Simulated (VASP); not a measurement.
Method: LDA (Ceperley-Alder, Perdew-Zunger), VASP's LDA PAW potentials (set 64) (plane waves; VASP).

The input files of a VASP run:

File KPOINTS:
```
Automatic mesh
0
G
  6 6 6
```

File POSCAR:
```
ZnGeP2
1
   -2.6443391806     2.6443391806     5.2214618948
    2.6443391806    -2.6443391806     5.2214618948
    2.6443391806     2.6443391806    -5.2214618948
Zn Ge P
2 2 4
Direct
  0.0000000000   0.0000000000   0.0000000000
  0.7500000000   0.2500000000   0.5000000000
  0.5000000000   0.5000000000   0.0000000000
  0.2500000000   0.7500000000   0.5000000000
  0.8750000000   0.8752413408   0.5002413408
  0.1247586592   0.6250000000   0.9997586592
  0.3750000000   0.3747586592   0.4997586592
  0.6252413408   0.1250000000   0.0002413408
```

### INCAR
```
! general
SYSTEM   =  ZnGeP2
PREC     =  Accurate
ENCUT    =  500
LREAL    =  .FALSE.
LASPH    =  .TRUE.

! electronic loop
EDIFF    =  1E-6
NELM     =  100
ALGO     =  Normal
LMAXMIX  =  4

! smearing
ISMEAR   =  0
SIGMA    =  0.05

! ions
IBRION   =  2
NSW      =  40
ISIF     =  3
EDIFFG   =  -0.02
PSTRESS  =  50

! output
LWAVE    =  .FALSE.
LCHARG   =  .FALSE.
```

POTCAR, in this order: Zn Ge_d P (LDA.64 set). Program: vasp_std.

Predict the energy per atom (σ→0, without the pV term) and the band gap (on the k-mesh).

```
Quantity                          Result
------------------------  --------------
energy per atom (σ→0)     -4.980 eV/atom
band gap (on the k-mesh)         1.01 eV
```

OSZICAR:
```
...
DAV:   8    -0.398490741822E+02    0.28259E-01   -0.11928E-01  3148   0.234E+00    0.153E+00
DAV:   9    -0.398402438960E+02    0.88303E-02   -0.35290E-02  3287   0.119E+00    0.189E-01
DAV:  10    -0.398401932007E+02    0.50695E-04   -0.31922E-03  3079   0.570E-01    0.119E-01
DAV:  11    -0.398402091918E+02   -0.15991E-04   -0.41237E-04  3141   0.204E-01    0.670E-02
DAV:  12    -0.398402148015E+02   -0.56097E-05   -0.10320E-04  3098   0.171E-01    0.125E-02
DAV:  13    -0.398402139090E+02    0.89258E-06   -0.20508E-05  3034   0.643E-02    0.647E-03
DAV:  14    -0.398402140251E+02   -0.11612E-06   -0.39684E-06  2294   0.127E-02
   1 F= -.35282513E+02 E0= -.35282513E+02  d E =-.352825E+02
```

The compound is ZnGeP2 in the chalcopyrite structure. It was relaxed first under an external pressure of 5 GPa. As PSTRESS is set, F and E0 in the last line of the OSZICAR are enthalpies, which include the pV term; the energy in the table leaves it out.
